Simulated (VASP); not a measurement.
Level of theory: PBE GGA, VASP's PBE PAW potentials (set 64) (plane waves; VASP).

VASP input:

File KPOINTS:
```
Regular mesh
0
gamma
  15 15 15
0 0 0
```

### INCAR
```
# general
SYSTEM   =  CoGa
PREC     =  Accurate
ENCUT    =  420
LREAL    =  .FALSE.
LASPH    =  .TRUE.

# electronic loop
EDIFF    =  1E-09
NELM     =  100
ALGO     =  Normal
LMAXMIX  =  4

# smearing
ISMEAR   =  0
SIGMA    =  0.272

# functional
GGA      =  PE

# ions
ISIF     =  2

# output
LWAVE    =  .FALSE.
LCHARG   =  .FALSE.
```

**POSCAR**
```
CoGa
1
    2.8800000000     0.0000000000     0.0000000000
    0.0000000000     2.8800000000     0.0000000000
    0.0000000000     0.0000000000     2.8800000000
Ga Co
1 1
Direct
  0.4945870000   0.5012000000   0.5001660000
  0.0054130000  -0.0012000000  -0.0001660000
```

POTCAR, in this order: Ga_d Co (PBE.64 set). Program: vasp_std.

Output

**OSZICAR**
```
       N       E                     dE             d eps       ncg     rms          rms(c)
DAV:   1     0.902624645703E+02    0.90262E+02   -0.95832E+03 53797   0.229E+03
DAV:   2    -0.697828174446E+01   -0.97241E+02   -0.95099E+02 52468   0.331E+02
DAV:   3    -0.114081138126E+02   -0.44298E+01   -0.44101E+01 59180   0.764E+01
DAV:   4    -0.114733929845E+02   -0.65279E-01   -0.65257E-01 68624   0.865E+00
DAV:   5    -0.114749933847E+02   -0.16004E-02   -0.16004E-02 61601   0.117E+00    0.954E+00
DAV:   6    -0.125149479618E+02   -0.10400E+01   -0.22486E+01 57036   0.630E+01    0.114E+01
DAV:   7    -0.105189199861E+02    0.19960E+01   -0.92754E+00 52138   0.466E+01    0.175E+00
DAV:   8    -0.105026560950E+02    0.16264E-01   -0.24411E-01 61198   0.541E+00    0.636E-01
DAV:   9    -0.104967517918E+02    0.59043E-02   -0.19301E-02 70202   0.220E+00    0.126E-01
DAV:  10    -0.104964971137E+02    0.25468E-03   -0.63678E-04 66244   0.364E-01    0.625E-02
DAV:  11    -0.104964872955E+02    0.98182E-05   -0.61417E-05 73083   0.136E-01    0.123E-02
DAV:  12    -0.104964864645E+02    0.83104E-06   -0.35172E-06 72181   0.320E-02    0.293E-03
DAV:  13    -0.104964863351E+02    0.12940E-06   -0.37845E-07 83925   0.887E-03    0.170E-03
DAV:  14    -0.104964863020E+02    0.33092E-07   -0.15146E-07 71789   0.646E-03    0.187E-04
DAV:  15    -0.104964862806E+02    0.21364E-07   -0.40126E-09 55835   0.532E-04    0.676E-05
DAV:  16    -0.104964862801E+02    0.51887E-09   -0.38896E-10 30052   0.340E-04
   1 F= -.10496486E+02 E0= -.10474133E+02  d E =-.447064E-01
```

### OUTCAR
```
------------------------ aborting loop because EDIFF is reached ----------------------------------------
  FORCE on cell =-STRESS in cart. coord.  units (eV):
  Direction    XX          YY          ZZ          XY          YZ          ZX
  --------------------------------------------------------------------------------------
  Total        0.0372925      0.0473902      0.0478927     -0.0058579      0.0001785     -0.0008100
  in kB        2.5012351      3.1784987      3.2121970     -0.3928934      0.0119692     -0.0543241
  external PRESSURE =       2.9639769 kB  Pullay stress =       0.0000000 kB
  volume of cell :       23.89
      direct lattice vectors                 reciprocal lattice vectors
     2.880000000  0.000000000  0.000000000     0.347222222  0.000000000  0.000000000
     0.000000000  2.880000000  0.000000000     0.000000000  0.347222222  0.000000000
     0.000000000  0.000000000  2.880000000     0.000000000  0.000000000  0.347222222
 POSITION                                       TOTAL-FORCE (eV/Angst)
 -----------------------------------------------------------------------------------
      1.42441      1.44346      1.44048         0.193942     -0.043184     -0.005991
      0.01559      2.87654      2.87952        -0.193942      0.043184      0.005991
 -----------------------------------------------------------------------------------
    total drift:                                0.000675     -0.000184     -0.000047
  FREE ENERGIE OF THE ION-ELECTRON SYSTEM (eV)
  ---------------------------------------------------
  free  energy   TOTEN  =       -10.4964862801 eV

  energy  without entropy=      -10.4517798724  energy(sigma->0) =      -10.47413308
```
(Selected blocks of OUTCAR.)

OUTCAR:
```
 val. band max:        9.6729076218   @ k =  -0.4667   0.0667   0.4000

 cond. band min:       9.7395721867   @ k =  -0.3333   0.4000   0.4000


 Fermi energy:         9.7187173224

 k-point     1 :       0.0000    0.0000    0.0000
  band No.  band energies     occupation
      1      -5.4125      2.00000
      2      -5.4124      2.00000
      3      -5.0682      2.00000
      4      -5.0680      2.00000
      5      -5.0679      2.00000
      6      -2.3003      2.00000
      7       7.2238      2.00000
      8       7.2248      2.00000
      9       9.0294      1.99966
     10       9.0298      1.99966
     11       9.0299      1.99966
     12      14.9613      0.00000
     13      14.9616      0.00000
     14      14.9678      0.00000
     15      20.7935      0.00000

 k-point     2 :       0.0667    0.0000    0.0000
  band No.  band energies     occupation
      1      -5.4101      2.00000
      2      -5.4006      2.00000
      3      -5.0722      2.00000
      4      -5.0722      2.00000
      5      -5.0671      2.00000
      6      -2.2164      2.00000
      7       7.2094      2.00000
      8       7.2343      2.00000
      9       8.9730      1.99989
     10       8.9730      1.99989
     11       9.0299      1.99966
     12      14.3033      0.00000
     13      15.1103      0.00000
     14      15.1106      0.00000
     15      20.8131      0.00000

 k-point     3 :       0.0000    0.0667    0.0000
  band No.  band energies     occupation
      1      -5.4101      2.00000
      2      -5.4006      2.00000
      3      -5.0724      2.00000
      4      -5.0722      2.00000
      5      -5.0670      2.00000
      6      -2.2164      2.00000
      7       7.2101      2.00000
      8       7.2336      2.00000
      9       8.9726      1.99990
     10       8.9731      1.99989
     11       9.0302      1.99966
     12      14.2980      0.00000
     13      15.1104      0.00000
     14      15.1170      0.00000
     15      20.8095      0.00000
...
```

The structure is a typed CoGa crystal. The cell was not relaxed at this level, atoms are displaced from their ideal sites. The run is one of a series of settings (EDIFF = 1E-09, ENCUT = 420, KPOINTS 15×15×15 Γ-centred mesh against the base run), some of them coarse on purpose. The run is not spin-polarised, so no magnetic state was tried. The result is a metal: the "val. band max" and "cond. band min" are only the levels on this k-mesh next below and above the Fermi energy, and the space between them is no band gap.
